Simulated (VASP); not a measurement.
Runs of VASP 6.6.1 on RaS. Symmetry: P-6m2, No. 187, hexagonal system. Conventional cell: a = 4.717 Å, b = 4.717 Å, c = 4.218 Å, α = 90.00°, β = 90.00°, γ = 120.00°. Around Ra (site symmetry -6m2) lie 6 S at 3.44 Å. S (site symmetry -6m2) is surrounded by 6 Ra at 3.44 Å. The cell comes from a database or a generator and needn't be the stable form of this composition.

```tsv
task	level	cell	k mesh	cutoff (eV)	gap on the mesh (eV)	pressure (GPa)
relaxation of shape and atoms at fixed volume	PBE	relaxed at fixed volume	6 × 6 × 4	600	(a)	-3.5
single point	PBE	P-6m2, 44.19 Å³/atom	6 × 6 × 4	520	1.54	-5.1
single point	PBE	P-6m2, 40.64 Å³/atom	6 × 6 × 4	520	1.80	-3.5
single point	r2SCAN	P-6m2, 35.64 Å³/atom	6 × 6 × 6	520	2.44	(b)
```

Alike in all rows: potentials or basis VASP PAW PBE potentials, release 64 (Ra_sv, S); no spin polarisation; smearing gaussian 0.05 eV.

Task: Estimate the missing entries.

Result: (a) 1.81; (b) 0.0.

Caveats: spin-orbit coupling is left out, which moves the levels of the heavy elements; the PAW data sets were made with another functional, which shifts forces and pressure a little (some runs).

A k mesh can miss the band edges, and the runs leave out spin-orbit coupling on Ra.

Wall-clock times with 2 atoms in the input: PBE single point (2 runs), 18 to 19 s each; PBE cell relaxation, 44 s; r2SCAN single point, 78 s. They ran on one MPI rank of AMD EPYC 9R45 (Zen 5). Launch command: `mpirun -np 1 vasp_std > vasp.out`. This isn't a like-for-like benchmark. The hosts were shared with other jobs, which can slow a run.
